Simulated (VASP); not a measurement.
These are PBE GGA, VASP's PBE PAW potentials (set 64) (plane waves; VASP 6.6.1) values and carry that method's errors.

VASP ran on this input.

### POSCAR
```
Cs(111) slab
1
    8.6968131405    -0.0000000000     0.0000000000
   -4.3484060662     7.5316611631     0.0000000000
   -0.0000000000     0.0000000000    29.3237429886
Cs
8
Direct
  0.6666670000   0.3333330000   0.2881140000
  0.3333330000   0.6666670000   0.3486530000
  0.0000000000   0.0000000000   0.4091920000
  0.6666670000   0.3333330000   0.4697310000
  0.3333330000   0.6666670000   0.5302690000
  0.0000000000   0.0000000000   0.5908080000
  0.6666670000   0.3333330000   0.6513470000
  0.3333330000   0.6666670000   0.7118860000
```

**KPOINTS**
```
K-points
0
gamma
  4 4 1
```

### INCAR
```
LCHARG = .FALSE.
ALGO = Normal
GGA = PE   # PBE
NELM = 100   # most electronic steps
SIGMA = 0.1   # width (eV)
ISIF = 2   # forces and stress, cell fixed
LWAVE = .TRUE.
PREC = Normal
DIPOL = 0.5 0.5 0.5
EDIFF = 1E-5
IDIPOL = 3
ENCUT = 400
SYSTEM = Cs(111) slab
EDIFFG = -0.03
LREAL = .FALSE.   # projection in real space or not
LASPH = .TRUE.   # aspherical one-centre terms
NELMIN = 4
LDIPOL = .TRUE.
IBRION = 2   # conjugate gradients
ISMEAR = 1   # Methfessel-Paxton
NSW = 50
LMAXMIX = 4   # l cut-off of mixed one-centre charges
```

POTCAR, in this order: Cs_sv (PBE.64 set). Program: vasp_std.

Unless said otherwise, spin-orbit coupling is left out, though it shifts the bands of the heavy elements here.

**Question.** Estimate the energy per atom (σ→0), band gap (on the k-mesh).

**Answer.** 
* **energy per atom (σ→0)**: -0.766 eV/atom
* **band gap (on the k-mesh)**: none (metal, semimetal or under 0.01 eV)

**OSZICAR**
```
...
DAV:  11    -0.612942929751E+01   -0.59753E-03   -0.72032E-04   392   0.697E-02    0.311E-02
DAV:  12    -0.613001439762E+01   -0.58510E-03   -0.41160E-04   384   0.415E-02    0.156E-02
DAV:  13    -0.613015073166E+01   -0.13633E-03   -0.22378E-04   360   0.309E-02    0.959E-03
DAV:  14    -0.613025698656E+01   -0.10625E-03   -0.12931E-04   256   0.203E-02    0.437E-03
DAV:  15    -0.613028370539E+01   -0.26719E-04   -0.15313E-05   296   0.767E-03    0.366E-03
DAV:  16    -0.613033307544E+01   -0.49370E-04   -0.28297E-05   234   0.878E-03    0.185E-03
DAV:  17    -0.613034143375E+01   -0.83583E-05   -0.37608E-06   256   0.390E-03
   1 F= -.61303414E+01 E0= -.61284751E+01  d E =-.613034E+01
```

The cell is a thin slab with vacuum, built from Cs (bcc): (111) face.
